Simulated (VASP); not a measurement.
Given:

```
TiC
1.0
    0.00000     2.16711     2.16711
    2.16711     0.00000     2.16711
    2.16711     2.16711     0.00000
Ti C
1 1
Direct
  0.00000   0.00000   0.00000
  0.45386   0.45386   0.54614
```

All values below come from PBE GGA, VASP's PBE PAW potentials (set 64) (plane waves; VASP). Run with 600 eV cut-off, 14×14×14 Γ-centred mesh, first-order Methfessel-Paxton smearing of 0.10 eV, potentials Ti_sv C.

Q: Which forces act on the atoms, in eV/Å?

A: 
| atom | Fx | Fy | Fz |
|---|---|---|---|
| Ti1 | 0.000 | 0.000 | -1.974 |
| C2 | 0.000 | 0.000 | 1.974 |

Q: Give the stress tensor in GPa (positive for a compressed cell).

A: 
```
 0.53   0.00   0.00
 0.00   0.53   0.00
 0.00   0.00  13.12
```
The pressure is its mean diagonal, 4.72 GPa.

The compound is TiC in the rock salt structure. This cell was strained or had an atom moved on purpose.
